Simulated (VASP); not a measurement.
Consider the following.

```
CELL_PARAMETERS angstrom
     12.99156     0.00000     0.00000
     -6.49578    11.25102     0.00000
      0.00000     0.00000    23.75333
ATOMIC_POSITIONS crystal
  Mo 0.08333 0.16667 0.15152
  Mo 0.16667 0.08333 0.45034
  Mo 0.08333 0.41667 0.15152
  Mo 0.16667 0.33333 0.45034
  Mo 0.08333 0.66667 0.15152
  Mo 0.16667 0.58333 0.45034
  Mo 0.08333 0.91667 0.15152
  Mo 0.16667 0.83333 0.45034
  Mo 0.33333 0.16667 0.15152
  Mo 0.41667 0.08333 0.45034
  Mo 0.33333 0.41667 0.15152
  Mo 0.41667 0.33333 0.45034
  Mo 0.33333 0.66667 0.15152
  Mo 0.41667 0.58333 0.45034
  Mo 0.33333 0.91667 0.15152
  Mo 0.41667 0.83333 0.45034
  Mo 0.58333 0.16667 0.15152
  Mo 0.66667 0.08333 0.45034
  Mo 0.58333 0.41667 0.15152
  Mo 0.66667 0.33333 0.45034
  Mo 0.58333 0.66667 0.15152
  Mo 0.66667 0.58333 0.45034
  Mo 0.58333 0.91667 0.15152
  Mo 0.66667 0.83333 0.45034
  Mo 0.83333 0.16667 0.15152
  Mo 0.91667 0.08333 0.45034
  Mo 0.83333 0.41667 0.15152
  Mo 0.91667 0.33333 0.45034
  Mo 0.83333 0.66667 0.15152
  Mo 0.91667 0.58333 0.45034
  Mo 0.83333 0.91667 0.15152
  Mo 0.91667 0.83333 0.45034
  Se 0.08333 0.16667 0.52159
  Se 0.08333 0.16667 0.37907
  Se 0.08333 0.41667 0.52159
  Se 0.08333 0.41667 0.37907
  Se 0.08333 0.66667 0.52159
  Se 0.08333 0.66667 0.37907
  Se 0.08333 0.91667 0.52159
  Se 0.08333 0.91667 0.37907
  Se 0.33333 0.16667 0.52159
  Se 0.33333 0.16667 0.37907
  Se 0.33333 0.41667 0.52159
  Se 0.33333 0.41667 0.37907
  Se 0.33333 0.66667 0.52159
  Se 0.33333 0.66667 0.37907
  Se 0.33333 0.91667 0.52159
  Se 0.33333 0.91667 0.37907
  Se 0.58333 0.16667 0.52159
  Se 0.58333 0.16667 0.37907
  Se 0.58333 0.41667 0.52159
  Se 0.58333 0.41667 0.37907
  Se 0.58333 0.66667 0.52159
  Se 0.58333 0.66667 0.37907
  Se 0.58333 0.91667 0.52159
  Se 0.58333 0.91667 0.37907
  Se 0.83333 0.16667 0.52159
  Se 0.83333 0.16667 0.37907
  Se 0.83333 0.41667 0.52159
  Se 0.83333 0.41667 0.37907
  Se 0.83333 0.66667 0.52159
  Se 0.83333 0.66667 0.37907
  Se 0.83333 0.91667 0.52159
  Se 0.83333 0.91667 0.37907
  S  0.16667 0.08333 0.08660
  S  0.16667 0.08333 0.21647
  S  0.16667 0.33333 0.08660
  S  0.16667 0.33333 0.21647
  S  0.16667 0.58333 0.08660
  S  0.16667 0.58333 0.21647
  S  0.16667 0.83333 0.08660
  S  0.16667 0.83333 0.21647
  S  0.41667 0.08333 0.08660
  S  0.41667 0.08333 0.21647
  S  0.41667 0.33333 0.08660
  S  0.41667 0.33333 0.21647
  S  0.41667 0.58333 0.08660
  S  0.41667 0.58333 0.21647
  S  0.41667 0.83333 0.08660
  S  0.41667 0.83333 0.21647
  S  0.66667 0.08333 0.08660
  S  0.66667 0.08333 0.21647
  S  0.66667 0.33333 0.08660
  S  0.66667 0.33333 0.21647
  S  0.66667 0.58333 0.08660
  S  0.66667 0.58333 0.21647
  S  0.66667 0.83333 0.08660
  S  0.66667 0.83333 0.21647
  S  0.91667 0.08333 0.08660
  S  0.91667 0.08333 0.21647
  S  0.91667 0.33333 0.08660
  S  0.91667 0.33333 0.21647
  S  0.91667 0.58333 0.08660
  S  0.91667 0.58333 0.21647
  S  0.91667 0.83333 0.08660
  S  0.91667 0.83333 0.21647
```

Computed with PBE GGA, VASP's PBE PAW potentials (set 64) (plane waves; VASP 6.6.1). Numerical set-up: PREC = Normal, LREAL = Auto, 400 eV cut-off, 1×1×1 Γ-centred mesh, Gaussian smearing of 0.050 eV, potentials Mo Se S.

The supercell is sampled at Γ alone, which is coarse: total energies, pressure and levels can be off, energies of defects by several tenths of an eV.

Q: Predict the energy per atom (σ→0).

A: 
```
Property                        Value
---------------------  --------------
energy per atom (σ→0)  -6.969 eV/atom
```

The absolute energy has meaning only against runs of the same code, potentials and settings.

The cell is a supercell, built from a database entry that may be metastable or hypothetical.
